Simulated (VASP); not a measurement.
# HoSi3 (Pm-3m) in VASP: a series of runs

HoSi3 is run at these levels: PBEsol; tasks: single point.

Everything below comes from runs of VASP 6.6.1. Logs are shortened: lines on timing, memory, paths and dates and some standing lists are left out, and cuts for length are marked.

### 1 The cell of the first run

Symmetry: Pm-3m, No. 221, cubic system. Conventional cell: a = 4.176 Å, b = 4.176 Å, c = 4.176 Å, α = 90.00°, β = 90.00°, γ = 90.00°. Ho (site symmetry m-3m) has 12 Si at 2.95 Å within 3.9 Å. Si (site symmetry 4/mmm) has 4 Ho at 2.95 Å and 8 Si at 2.95 Å within 3.9 Å.

### 2 Single point, PBEsol, collinear spin, ferromagnetic start

The input, INCAR:

```
PREC = Accurate ; ENCUT = 520
EDIFF = 1E-7 ; ISMEAR = 0
SIGMA = 0.05 ; LREAL = F
LASPH = T ; NELM = 150
ALGO = Normal ; ISIF = 2
LWAVE = F ; LCHARG = F
ISPIN = 2 ; MAGMOM = 4 0 0 0
LORBIT = 11 ; LMAXMIX = 6
GGA = PS ; NBANDS = 28
```

The input, KPOINTS:

```
regular mesh
0
Gamma
  8 8 8
```

The input, POSCAR:

```
HoSi3
1.0
    4.1757866016      0.0000000000      0.0000000000
    0.0000000000      4.1757866016      0.0000000000
    0.0000000000      0.0000000000      4.1757866016
Ho Si
1 3
Direct
    0.0000000000      0.0000000000      0.0000000000
    0.0000000000      0.5000000000      0.5000000000
    0.5000000000      0.5000000000      0.0000000000
    0.5000000000      0.0000000000      0.5000000000
```

Potentials or basis: VASP PAW PBE potentials, release 64 (Ho, Si).

Started as:

```bash
$ cat potpaw_PBE.64/Ho/POTCAR potpaw_PBE.64/Si/POTCAR > POTCAR
$ mpirun -np 1 vasp_std > vasp.out
```

OUTCAR:

```text
PREC = Accurate
   ENCUT = 520
   EDIFF = 1E-7
   ISMEAR = 0
   LREAL = F
   LASPH = T
   NELM = 150
   ISIF = 2
   ISPIN = 2
   LORBIT = 11
   GGA = PS

 ion  position               nearest neighbor table
   1  0.000  0.000  0.000-   2 2.95   3 2.95   4 2.95   2 2.95   4 2.95   2 2.95   3 2.95   2 2.95
                             3 2.95   4 2.95   4 2.95   3 2.95
   2  0.000  0.500  0.500-   1 2.95   3 2.95   4 2.95   1 2.95   3 2.95   1 2.95   4 2.95   1 2.95
                             3 2.95   4 2.95   3 2.95   4 2.95
   3  0.500  0.500  0.000-   1 2.95   2 2.95   4 2.95   2 2.95   4 2.95   1 2.95   4 2.95   4 2.95
                             1 2.95   2 2.95   2 2.95   1 2.95
   4  0.500  0.000  0.500-   1 2.95   2 2.95   3 2.95   1 2.95   3 2.95   2 2.95   3 2.95   3 2.95
                             1 2.95   2 2.95   1 2.95   2 2.95

  LATTYP: Found a simple cubic cell.
 ALAT       =     4.1757866016

  Lattice vectors:

 A1 = (   4.1757866016,   0.0000000000,   0.0000000000)
 A2 = (   0.0000000000,   4.1757866016,   0.0000000000)
 A3 = (   0.0000000000,   0.0000000000,   4.1757866016)

Analysis of symmetry for initial positions (statically):
=====================================================================
 Subroutine PRICEL returns:
 Original cell was already a primitive cell.

 Routine SETGRP: Setting up the symmetry group for a
 simple cubic supercell.

 Subroutine GETGRP returns: Found 48 space group operations
 (whereof 48 operations were pure point group operations)
 out of a pool of 48 trial point group operations.

The static configuration has the point symmetry O_h .

Analysis of symmetry for dynamics (positions and initial velocities):
=====================================================================
 Subroutine PRICEL returns:
 Original cell was already a primitive cell.

 Routine SETGRP: Setting up the symmetry group for a
 simple cubic supercell.

 Subroutine GETGRP returns: Found 48 space group operations
 (whereof 48 operations were pure point group operations)
 out of a pool of 48 trial point group operations.

The dynamic configuration has the point symmetry O_h .

Analysis of structural, dynamic, and magnetic symmetry:
=====================================================================
 Subroutine PRICEL returns:
 Original cell was already a primitive cell.

 Routine SETGRP: Setting up the symmetry group for a
 simple cubic supercell.

 Subroutine GETGRP returns: Found 48 space group operations
 (whereof 48 operations were pure point group operations)
 out of a pool of 48 trial point group operations.
[... 130 lines left out ...]
   GGA     = PS    functional components
   LHFCALC =     F    Hartree Fock is set to
   AEXX    =    0.0000 exact exchange contribution
   IVDW    =     0    specifies the selected vdW correction
   LEPSILON=     F    determine dielectric tensor
   LRPA    =     F    only Hartree local field effects (RPA)
 spin polarized calculation
 Gauss-broadening in eV      SIGMA  =   0.05
  energy-cutoff  :      520.00
  volume of cell :       72.81
 maximum number of plane-waves:      1996
 NGX is ok and might be reduce to    32
   NGX = 15   NGY = 15   NGZ = 15

 number of electron      32.9999998 magnetization       3.4556176

 Free energy of the ion-electron system (eV)
  ---------------------------------------------------
  ext. energy  EPLUGINS =         0.00000000
  ---------------------------------------------------
  free energy    TOTEN  =       -25.20621694 eV

  energy without entropy =      -25.19709734  energy(sigma->0) =      -25.20165714

 E-fermi :   6.8099     XC(G=0): -11.0516

 val. band max:        6.8003783198   @ k =   0.3750   0.1250   0.0000
 cond. band min:       6.8132181579   @ k =   0.3750   0.2500   0.1250
 fundamental gap:      0.0128398381
 Fermi energy:         6.8098612714

 spin component 1

 k-point     1 :       0.0000    0.0000    0.0000
  band No.  band energies     occupation
      1     -41.1300      1.00000
      2     -16.1073      1.00000
      3     -16.1073      1.00000
      4     -16.1073      1.00000
      5      -4.8710      1.00000
      6       1.5967      1.00000
[... 733 lines left out ...]
     27      14.4530      0.00000
     28      14.8070      0.00000

 [... further k-points ...]

 spin component 2

 k-point     1 :       0.0000    0.0000    0.0000
  band No.  band energies     occupation
      1     -39.5665      1.00000
      2     -15.0268      1.00000
      3     -15.0268      1.00000
      4     -15.0268      1.00000
      5      -4.8838      1.00000
      6       1.5827      1.00000
[... 733 lines left out ...]
     27      14.6506      0.00000
     28      15.1060      0.00000

 [... further k-points ...]
[... 5 lines left out ...]
  --------------------------------------------------------------------------------------
  -------------------------------------------------------------------------------------
  Total       -3.6624906     -3.6624906     -3.6624906     -0.0000000     -0.0000000     -0.0000000
  in kB      -80.5883414    -80.5883414    -80.5883414     -0.0000000     -0.0000000     -0.0000000
  external PRESSURE =     -80.5883414 kB  Pullay stress =       0.0000000 kB

 VOLUME and BASIS-vectors are now :
 -----------------------------------------------------------------------------
  energy-cutoff  :      520.00
  volume of cell :       72.81
      direct lattice vectors                 reciprocal lattice vectors
     4.175786602  0.000000000  0.000000000     0.239475839  0.000000000  0.000000000
     0.000000000  4.175786602  0.000000000     0.000000000  0.239475839  0.000000000
     0.000000000  0.000000000  4.175786602     0.000000000  0.000000000  0.239475839

 POSITION                                       TOTAL-FORCE (eV/Angst)
 -----------------------------------------------------------------------------------
      0.00000      0.00000      0.00000         0.000000      0.000000      0.000000
      0.00000      2.08789      2.08789         0.000000      0.000000      0.000000
      2.08789      2.08789      0.00000         0.000000      0.000000      0.000000
      2.08789      0.00000      2.08789         0.000000      0.000000      0.000000
 -----------------------------------------------------------------------------------
    total drift:                                0.000000      0.000000      0.000000

  FREE ENERGIE OF THE ION-ELECTRON SYSTEM (eV)
  ---------------------------------------------------
  free  energy   TOTEN  =       -25.2062169350 eV

  energy  without entropy=      -25.1970973376  energy(sigma->0) =      -25.20165714

 total charge

# of ion       s       p       d       f       tot
--------------------------------------------------
    1        2.060   5.732   0.594  10.228  18.614
    2        0.828   0.727   0.000   0.000   1.554
    3        0.828   0.727   0.000   0.000   1.554
    4        0.828   0.727   0.000   0.000   1.554
--------------------------------------------------
tot          4.543   7.912   0.594  10.228  23.278

 magnetization (x)

# of ion       s       p       d       f       tot
--------------------------------------------------
    1        0.003  -0.026   0.022   3.536   3.535
    2        0.001  -0.012   0.000   0.000  -0.011
    3        0.001  -0.012   0.000   0.000  -0.011
    4        0.001  -0.012   0.000   0.000  -0.011
--------------------------------------------------
tot          0.005  -0.063   0.022   3.536   3.501
```

Run time: 6.5 min. Hardware: 1 thread of AMD EPYC 7R13 (Zen 3), shared host; peak memory 0.25 GiB.

What came out:

| Item | Value |
| --- | --- |
| Free energy | -25.2062 eV |
| Pressure | -8.1 GPa |
| Net moment | 3.46 μB per cell |
| Site moments | Ho +3.54; Si -0.01 μB |
| Valence electrons inside the program's atomic spheres | Ho 18.61; Si 1.55 |

Caveat: the magnetic or orbital state may not be the lowest; the cell stands under tension; the PAW data sets were made with another functional, which shifts forces and pressure a little; spin-orbit coupling is left out, which moves the levels of the heavy elements; semilocal functionals describe open f shells poorly, which spoils levels, moments and volumes. The state reached can hang on the start; a lower one may exist.

(Part 1 of 2 ends here.)
